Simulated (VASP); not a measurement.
Method: PBE GGA, VASP's PBE PAW potentials (set 64) (plane waves; VASP 6.6.1).

VASP ran on this input.

### KPOINTS
```
Automatic mesh
0
Gamma
4 6 1
0 0 0
```

### INCAR
```
ALGO = Normal
DIPOL = 0.5 0.5 0.5
EDIFF = 1E-5
EDIFFG = -0.03
ENCUT = 450
GGA = PE
IBRION = 2
IDIPOL = 3
ISIF = 2
ISMEAR = 0
LASPH = T
LCHARG = F
LDIPOL = T
LMAXMIX = 4
LREAL = F
LWAVE = T
NELM = 100
NELMIN = 4
NSW = 50
PREC = Normal
SIGMA = 0.05
SYSTEM = BAs(110) slab
```

**POSCAR**
```
BAs(110) slab
1
    4.8164120872     0.0000000000     0.0000000000
    0.0000000000     3.4057172306    -0.0000000000
   -0.0000000000    -0.0000000000    25.3314165715
B As
6 6
Direct
  0.0000000000   0.0000000000   0.6680580000
  0.5000000000   0.5000000000   0.6008350000
  0.0000000000   0.0000000000   0.5336120000
  0.5000000000   0.5000000000   0.4663880000
  0.0000000000   0.0000000000   0.3991650000
  0.5000000000   0.5000000000   0.3319420000
  0.2500000000   0.0000000000   0.6008350000
  0.7500000000   0.5000000000   0.6680580000
  0.2500000000   0.0000000000   0.4663880000
  0.7500000000   0.5000000000   0.5336120000
  0.2500000000   0.0000000000   0.3319420000
  0.7500000000   0.5000000000   0.3991650000
```

POTCAR, in this order: B As (PBE.64 set). Program: vasp_std.

The run wrote:

OSZICAR:
```
...
DAV:   5    -0.654330406178E+02   -0.10324E-03   -0.63171E-04   912   0.117E-01    0.364E-02
DAV:   6    -0.654330370531E+02    0.35647E-05   -0.26021E-05   728   0.280E-02
   7 F= -.65433037E+02 E0= -.65433037E+02  d E =-.802852E-01
       N       E                     dE             d eps       ncg     rms          rms(c)
DAV:   1    -0.654335795672E+02   -0.53895E-03   -0.62480E-02   744   0.129E+00    0.732E-02
DAV:   2    -0.654337573318E+02   -0.17776E-03   -0.24796E-03   960   0.228E-01    0.338E-02
DAV:   3    -0.654337546989E+02    0.26329E-05   -0.11006E-04  1020   0.501E-02    0.179E-02
DAV:   4    -0.654337536865E+02    0.10125E-05   -0.92823E-06   610   0.196E-02
   8 F= -.65433754E+02 E0= -.65433754E+02  d E =-.810018E-01
       N       E                     dE             d eps       ncg     rms          rms(c)
DAV:   1    -0.654553538611E+02   -0.21599E-01   -0.21531E+00   744   0.766E+00    0.339E-01
DAV:   2    -0.654598330285E+02   -0.44792E-02   -0.64763E-02   936   0.111E+00    0.172E-01
DAV:   3    -0.654595525553E+02    0.28047E-03   -0.26728E-03  1033   0.239E-01    0.891E-02
DAV:   4    -0.654595146496E+02    0.37906E-04   -0.39868E-04   920   0.102E-01    0.224E-02
DAV:   5    -0.654595274436E+02   -0.12794E-04   -0.87741E-05   898   0.429E-02    0.930E-03
DAV:   6    -0.654595278399E+02   -0.39627E-06   -0.27790E-06   624   0.928E-03
   9 F= -.65459528E+02 E0= -.65459528E+02  d E =-.257742E-01
       N       E                     dE             d eps       ncg     rms          rms(c)
DAV:   1    -0.654597289928E+02   -0.20155E-03   -0.24280E-02   772   0.813E-01    0.365E-02
DAV:   2    -0.654597819094E+02   -0.52917E-04   -0.74792E-04   952   0.119E-01    0.187E-02
DAV:   3    -0.654597787568E+02    0.31526E-05   -0.26122E-05   683   0.252E-02    0.985E-03
DAV:   4    -0.654597792207E+02   -0.46389E-06   -0.91735E-06   568   0.153E-02
  10 F= -.65459779E+02 E0= -.65459779E+02  d E =-.260255E-01
       N       E                     dE             d eps       ncg     rms          rms(c)
DAV:   1    -0.654653018261E+02   -0.55231E-02   -0.12471E+00   744   0.607E+00    0.262E-01
DAV:   2    -0.654673702942E+02   -0.20685E-02   -0.31037E-02   920   0.816E-01    0.127E-01
DAV:   3    -0.654672082994E+02    0.16199E-03   -0.14486E-03  1056   0.179E-01    0.656E-02
DAV:   4    -0.654671913450E+02    0.16954E-04   -0.22470E-04   921   0.750E-02    0.206E-02
DAV:   5    -0.654671982863E+02   -0.69413E-05   -0.34733E-05   760   0.283E-02
  11 F= -.65467198E+02 E0= -.65467198E+02  d E =-.741907E-02
       N       E                     dE             d eps       ncg     rms          rms(c)
DAV:   1    -0.654676904156E+02   -0.49907E-03   -0.55119E-02   744   0.128E+00    0.539E-02
DAV:   2    -0.654677752576E+02   -0.84842E-04   -0.13619E-03   920   0.171E-01    0.269E-02
DAV:   3    -0.654677674209E+02    0.78367E-05   -0.65703E-05   976   0.380E-02    0.138E-02
DAV:   4    -0.654677667240E+02    0.69687E-06   -0.91484E-06   575   0.162E-02
  12 F= -.65467767E+02 E0= -.65467767E+02  d E =-.798750E-02
       N       E                     dE             d eps       ncg     rms          rms(c)
DAV:   1    -0.654703552619E+02   -0.25878E-02   -0.20496E-01   744   0.240E+00    0.107E-01
DAV:   2    -0.654707032530E+02   -0.34799E-03   -0.49829E-03   920   0.330E-01    0.575E-02
DAV:   3    -0.654706665318E+02    0.36721E-04   -0.21640E-04  1026   0.772E-02    0.279E-02
DAV:   4    -0.654706703534E+02   -0.38216E-05   -0.58531E-05   912   0.353E-02
  13 F= -.65470670E+02 E0= -.65470670E+02  d E =-.290363E-02
       N       E                     dE             d eps       ncg     rms          rms(c)
DAV:   1    -0.654712785767E+02   -0.61204E-03   -0.16891E-01   744   0.218E+00    0.993E-02
DAV:   2    -0.654715801405E+02   -0.30156E-03   -0.41400E-03   920   0.300E-01    0.531E-02
DAV:   3    -0.654715534047E+02    0.26736E-04   -0.17774E-04  1026   0.706E-02    0.256E-02
DAV:   4    -0.654715581579E+02   -0.47532E-05   -0.48509E-05   896   0.322E-02
  14 F= -.65471558E+02 E0= -.65471558E+02  d E =-.379143E-02
       N       E                     dE             d eps       ncg     rms          rms(c)
DAV:   1    -0.654725640257E+02   -0.10106E-02   -0.11742E-01   744   0.167E+00    0.908E-02
DAV:   2    -0.654729719920E+02   -0.40797E-03   -0.50021E-03   928   0.307E-01    0.492E-02
DAV:   3    -0.654729612252E+02    0.10767E-04   -0.16546E-04  1001   0.687E-02    0.278E-02
DAV:   4    -0.654729663308E+02   -0.51056E-05   -0.40102E-05   856   0.307E-02
  15 F= -.65472966E+02 E0= -.65472966E+02  d E =-.140817E-02
       N       E                     dE             d eps       ncg     rms          rms(c)
DAV:   1    -0.654730749118E+02   -0.11369E-03   -0.57938E-02   744   0.117E+00    0.651E-02
DAV:   2    -0.654732772688E+02   -0.20236E-03   -0.24617E-03   928   0.215E-01    0.357E-02
DAV:   3    -0.654732728805E+02    0.43883E-05   -0.81415E-05   929   0.484E-02    0.199E-02
DAV:   4    -0.654732763045E+02   -0.34239E-05   -0.18800E-05   618   0.221E-02
  16 F= -.65473276E+02 E0= -.65473276E+02  d E =-.171815E-02
       N       E                     dE             d eps       ncg     rms          rms(c)
DAV:   1    -0.654735102122E+02   -0.23733E-03   -0.16381E-01   744   0.207E+00    0.969E-02
DAV:   2    -0.654739600050E+02   -0.44979E-03   -0.55813E-03   952   0.319E-01    0.560E-02
DAV:   3    -0.654739341112E+02    0.25894E-04   -0.20965E-04   987   0.769E-02    0.294E-02
DAV:   4    -0.654739395626E+02   -0.54514E-05   -0.62158E-05   912   0.362E-02
  17 F= -.65473940E+02 E0= -.65473940E+02  d E =-.663258E-03
       N       E                     dE             d eps       ncg     rms          rms(c)
DAV:   1    -0.654739527963E+02   -0.18685E-04   -0.52742E-03   758   0.373E-01    0.153E-02
DAV:   2    -0.654739657570E+02   -0.12961E-04   -0.17587E-04   952   0.573E-02    0.871E-03
DAV:   3    -0.654739644054E+02    0.13516E-05   -0.49280E-06   568   0.132E-02    0.494E-03
DAV:   4    -0.654739643328E+02    0.72610E-07   -0.36870E-06   463   0.945E-03
  18 F= -.65473964E+02 E0= -.65473964E+02  d E =-.688028E-03
       N       E                     dE             d eps       ncg     rms          rms(c)
DAV:   1    -0.654740868469E+02   -0.12244E-03   -0.37442E-02   744   0.941E-01    0.514E-02
DAV:   2    -0.654742373718E+02   -0.15052E-03   -0.18572E-03   936   0.183E-01    0.291E-02
DAV:   3    -0.654742308164E+02    0.65554E-05   -0.65423E-05   906   0.413E-02    0.169E-02
DAV:   4    -0.654742319385E+02   -0.11221E-05   -0.15153E-05   617   0.199E-02
  19 F= -.65474232E+02 E0= -.65474232E+02  d E =-.267606E-03
       N       E                     dE             d eps       ncg     rms          rms(c)
DAV:   1    -0.654742332530E+02   -0.24366E-05   -0.65818E-05   718   0.398E-02    0.243E-03
DAV:   2    -0.654742334934E+02   -0.24043E-06   -0.29779E-06   435   0.876E-03    0.142E-03
DAV:   3    -0.654742335652E+02   -0.71790E-07   -0.58017E-07   428   0.408E-03    0.675E-04
DAV:   4    -0.654742336447E+02   -0.79456E-07   -0.21164E-07   414   0.231E-03
  20 F= -.65474234E+02 E0= -.65474234E+02  d E =-.269312E-03
       N       E                     dE             d eps       ncg     rms          rms(c)
DAV:   1    -0.654743356235E+02   -0.10206E-03   -0.38620E-02   744   0.956E-01    0.511E-02
DAV:   2    -0.654744641118E+02   -0.12849E-03   -0.16521E-03   928   0.170E-01    0.281E-02
DAV:   3    -0.654744579745E+02    0.61372E-05   -0.61352E-05   930   0.400E-02    0.164E-02
DAV:   4    -0.654744590279E+02   -0.10534E-05   -0.17389E-05   650   0.206E-02
  21 F= -.65474459E+02 E0= -.65474459E+02  d E =-.225383E-03
```

### OUTCAR
```
------------------------ aborting loop because EDIFF is reached ----------------------------------------
  FORCE on cell =-STRESS in cart. coord.  units (eV):
  Direction    XX          YY          ZZ          XY          YZ          ZX
  --------------------------------------------------------------------------------------
  Total        0.9864104     -2.0430776     -0.0974802      0.0000000      0.0000000      0.0000000
  in kB        3.8034395     -7.8777782     -0.3758680      0.0000000      0.0000000      0.0000000
  external PRESSURE =      -1.4834022 kB  Pullay stress =       0.0000000 kB
  volume of cell :      415.52
      direct lattice vectors                 reciprocal lattice vectors
     4.816412087  0.000000000  0.000000000     0.207623430  0.000000000  0.000000000
     0.000000000  3.405717231  0.000000000     0.000000000  0.293623907  0.000000000
     0.000000000  0.000000000 25.331416572     0.000000000  0.000000000  0.039476671
 POSITION                                       TOTAL-FORCE (eV/Angst)
 -----------------------------------------------------------------------------------
      4.58273      0.00000     16.53985         0.002181      0.000000     -0.004804
      2.46905      1.70286     15.23795        -0.000254      0.000000      0.006147
      0.05814      0.00000     13.50405        -0.008935      0.000000     -0.006634
      2.46634      1.70286     11.82737        -0.008935      0.000000      0.006634
      0.06084      0.00000     10.09346        -0.000254      0.000000     -0.006147
      2.17452      1.70286      8.79156         0.002181      0.000000      0.004804
      1.28875      0.00000     15.22402        -0.001053      0.000000     -0.006901
      3.58139      1.70286     17.09551         0.006296      0.000000      0.002720
      1.26508      0.00000     11.79819         0.001765      0.000000      0.016030
      3.67328      1.70286     13.53323         0.001765      0.000000     -0.016030
      1.17318      0.00000      8.23591         0.006296      0.000000     -0.002720
      3.69696      1.70286     10.10740        -0.001053      0.000000      0.006901
 -----------------------------------------------------------------------------------
    total drift:                                0.000375      0.000000      0.000004
  FREE ENERGIE OF THE ION-ELECTRON SYSTEM (eV)
  ---------------------------------------------------
  free  energy   TOTEN  =       -65.4744590279 eV

  energy  without entropy=      -65.4744590278  energy(sigma->0) =      -65.47445903

 reached required accuracy - stopping structural energy minimisation
```
(Selected blocks of OUTCAR.)

**CONTCAR**
```
BAs(110) slab
   1.00000000000000
     4.8164120871999998    0.0000000000000000    0.0000000000000000
     0.0000000000000000    3.4057172306000001    0.0000000000000000
     0.0000000000000000    0.0000000000000000   25.3314165715000001
  B               As
     6     6
Direct
     0.9514814090943375    0.0000000000000000    0.6529383840812263
     0.5126327731671066    0.5000000000000000    0.6015437321066917
     0.0120706775177518    0.0000000000000000    0.5330947902677154
     0.5120706775177519    0.5000000000000000    0.4669052097322847
     0.0126327731671067    0.0000000000000000    0.3984562678933082
     0.4514814090943375    0.5000000000000000    0.3470616159187738
     0.2675752730198460    0.0000000000000000    0.6009935968602563
     0.7435801996380457    0.5000000000000000    0.6748738578419170
     0.2626596675629122    0.0000000000000000    0.4657533031692274
     0.7626596675629121    0.5000000000000000    0.5342466968307726
     0.2435801996380459    0.0000000000000000    0.3251261421580827
     0.7675752730198462    0.5000000000000000    0.3990064031397436
```

At this cut-off the stress carries a Pulay error, which pulls relaxed volumes low.

The cell is a thin slab with vacuum, built from BAs (zinc blende): (110) face.
